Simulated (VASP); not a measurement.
VASP runs on ReTe (space group Cmcm) share one base input (PBE GGA, plane waves, VASP's PBE PAW potentials (set 64)) and change the settings named in each case.

### INCAR
```
EDIFF  =  1E-6
LMAXMIX  =  6   ! l cut-off of mixed one-centre charges
ISMEAR  =  0   ! Gaussian
NELM  =  100   ! most electronic steps
ALGO  =  Normal   ! blocked Davidson
LWAVE  =  .False.
LASPH  =  .True.
LCHARG  =  .False.
ISIF  =  2
LREAL  =  .False.   ! projection in real space or not
GGA  =  PE
ENCUT  =  300   ! plane-wave cut-off (eV)
SIGMA  =  0.2   ! width (eV)
PREC  =  Accurate
SYSTEM  =  ReTe
```

**POSCAR**
```
ReTe
1
    2.5223220000    -6.6653260000     0.0000000000
    2.5223220000     6.6653260000     0.0000000000
    0.0000000000     0.0000000000     4.9707910000
Te Re
2 2
Direct
  0.5640000000   0.4360000000   0.2500000000
  0.4360000000   0.5640000000   0.7500000000
  0.8547500000   0.1452500000   0.2500000000
  0.1452500000   0.8547500000   0.7500000000
```

File KPOINTS:
```
Automatic
0
Gamma
 3 3 3
```

POTCAR, in this order: Te Re (PBE.64 set). Program: vasp_std.

| change | E(σ→0) (eV/atom) | pressure (GPa) | −TS (eV) |
|---|---|---|---|
| base run | -3.4935 | -12.10 | -0.4805 |
| GGA removed, POTCAR Te Re (LDA.64 set) | -3.9935 | -14.29 | -0.4804 |
| KPOINTS 4×4×4 Γ-centred mesh | -3.5112 | -12.25 | -0.4723 |
 Energies of different potentials or functionals have different zeros.  Unless said otherwise, spin-orbit coupling is left out, though it shifts the bands of the heavy elements here. At 300 eV the pressure can carry a Pulay error.

Left out are runs that ran out of time, are held back, or changed the cell or the kind of run, fixed moments of cells without a moment, rows past the twelfth, gaps on odd meshes, pressures of charged cells and columns that move by less than the noise.

The structure was generated: ReTe was put into an ordered model structure, which need not be its known phase. The cell was not relaxed at this level and is strongly stretched (41.8 Å³/atom), hence the large negative pressures. The runs are not spin-polarised, and a magnetic state, which was not tried, may lie lower in so open a cell. VASP warned that the highest band is occupied, so more bands are needed.
